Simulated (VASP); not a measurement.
```yaml
crystal:
  lattice:
    - [4.61523, 0.00000, 0.00000]
    - [-2.30761, 3.99691, 0.00000]
    - [0.00000, 0.00000, 14.55332]
  atoms:
    - { symbol: Pb, position: [0.66667, 0.33333, 0.50005] }
    - { symbol: Pb, position: [0.33333, 0.66667, 0.00005] }
    - { symbol: I, position: [0.66667, 0.33333, 0.87133] }
    - { symbol: I, position: [0.33333, 0.66667, 0.37133] }
    - { symbol: I, position: [0.00000, 0.00000, 0.12862] }
    - { symbol: I, position: [0.00000, 0.00000, 0.62862] }
```

The numbers are results of r2SCAN meta-GGA, VASP's PBE PAW potentials (set 64) (plane waves; VASP), not measurements. Numerical set-up: 400 eV cut-off, 6×6×2 Γ-centred mesh, tetrahedra with Blöchl corrections, potentials Pb_d I.

The cores are frozen, which limits the accuracy of field gradients.

### Question
Give the principal components of the electric field gradient (V/Å²) and the asymmetry η at each nucleus.

### Answer

```
atom   Vxx   Vyy   Vzz     η
----  ----  ----  ----  ----
Pb1   -9.7  -9.7  19.5  0.00
Pb2   -9.7  -9.7  19.5  0.00
I3    -1.3  -1.3   2.5  0.00
I4    -1.3  -1.3   2.5  0.00
I5    -1.1  -1.0   2.1  0.00
I6    -1.1  -1.0   2.1  0.00
```

The structure comes from a computed database's PbI2 entry (P6_3mc); how it stands against other phases isn't given here. It was relaxed first.
